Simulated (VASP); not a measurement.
Set up this calculation in VASP 6.6.1, as the native input.

* Task: single point
* Functional: r2SCAN
* Potentials or basis: VASP PAW PBE potentials, release 64 (Si, P)
* Cutoff: 520 eV
* k mesh: 4 × 4 × 4
* Occupations: gaussian, width 0.1 eV
* Spin: no spin polarisation
* Further INCAR settings: ALGO = Normal; EDIFF = 1e-06

The structure of Si3P4 lies in POSCAR:

```
Si3P4
1.0
    7.2110100000      0.0000000000      0.0000000000
    0.0000000000      6.2707900000      0.0000000000
    0.0000000000      0.0000000000      5.9887800000
Si P
6 8
Direct
    0.5000000000      0.1758770000      0.5088920000
    0.7484470000      0.6630680000      0.5109190000
    0.2515530000      0.6630680000      0.5109190000
    0.0000000000      0.8241230000      0.0088920000
    0.7515530000      0.3369320000      0.0109190000
    0.2484470000      0.3369320000      0.0109190000
    0.5000000000      0.8396200000      0.3609780000
    0.0000000000      0.8504970000      0.3906820000
    0.2297210000      0.3209050000      0.3934340000
    0.7702790000      0.3209050000      0.3934340000
    0.0000000000      0.1603800000      0.8609780000
    0.5000000000      0.1495030000      0.8906820000
    0.2702790000      0.6790950000      0.8934340000
    0.7297210000      0.6790950000      0.8934340000
```

The cell was built by a generator and needn't be a form met in nature.

These files were run (other wordings do the same):

INCAR

```
PREC = Accurate ; ENCUT = 520
EDIFF = 1E-6 ; ISMEAR = 0
SIGMA = 0.1 ; LREAL = F
LASPH = T ; NELM = 150
ALGO = Normal ; ISIF = 2
LWAVE = F ; LCHARG = F
METAGGA = R2SCAN ; LMIXTAU = T
KPAR = 4
```

KPOINTS

```
Automatic mesh
0
Gamma
  4 4 4
```

Potentials or basis: VASP PAW PBE potentials, release 64 (Si, P).

Run with:

```console
$ cat potpaw_PBE.64/Si/POTCAR potpaw_PBE.64/P/POTCAR > POTCAR
$ mpirun -np 4 vasp_std > vasp.out
```

It gave:

The pressure is -1.8 GPa and the largest force is 0.314 eV/Å. The band gap on the k mesh is 0.67 eV, indirect (least direct gap 0.94 eV).

Caveat: the PAW data sets were made with another functional, which shifts forces and pressure a little.

Wall time 4.7 min on 4 MPI ranks on Intel(R) Xeon(R) Platinum 8488C (Sapphire Rapids), on a shared host, peak memory 0.5 GiB a rank.
